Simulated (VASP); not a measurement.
A run of VASP 6.6.1 is set up as follows.

File INCAR:

```
PREC = Accurate
ENCUT = 520
EDIFF = 1E-6
ISMEAR = 0
SIGMA = 0.1
LREAL = F
LASPH = T
NELM = 100
ALGO = Normal
ISIF = 2
LWAVE = F
LCHARG = T
LDIPOL = T
IDIPOL = 3
DIPOL = 0.5 0.5 0.461
GGA = PE
IVDW = 12
LELF = T
LVHAR = T
LVACPOTAV = T
NBANDS = 24
```

Contents of KPOINTS:

```
regular mesh
0
Gamma
  6 6 1
```

The input POSCAR:

```
InAsCl2
1.0
    4.4455400041      0.0000000000      0.0000000000
   -2.2227700020      3.8499505770      0.0000000000
    0.0000000000      0.0000000000     34.8400000000
In As Cl
1 1 2
Direct
    0.3333333333      0.6666666667      0.4709607669
    0.6666666667      0.3333333333      0.4487188155
    0.3333333333      0.6666666667      0.5382297959
    0.6666666667      0.3333333333      0.3856612302
```

Potentials or basis: VASP PAW PBE potentials, release 64 (In_d, As, Cl).

Launch:

```console
$ cat potpaw_PBE.64/In_d/POTCAR potpaw_PBE.64/As/POTCAR potpaw_PBE.64/Cl/POTCAR > POTCAR
$ mpirun -np 1 vasp_std > vasp.out
```

**Question.** Estimate the ionisation potential of the upper face.

**Answer.** 7.38 eV.

**Question.** Predict the band gap on the k mesh.

**Answer.** 0.61 eV, direct.

**Question.** Predict the largest force.

**Answer.** 0.026 eV/Å.

Forces on the atoms (eV/Å):
```
In   0.000  0.000  0.026
As   0.000  0.000  0.005
Cl   0.000  0.000 -0.019
Cl   0.000  0.000 -0.012
```

Caveat: spin-orbit coupling is left out, which moves the levels of the heavy elements.

The PBE+D3(BJ) single point behind this (4 atoms in its input) took 4.5 min (wall time) on one MPI rank of Intel Xeon Platinum 8259CL (Skylake/Cascade Lake). The host was shared with other jobs, which can slow a run.
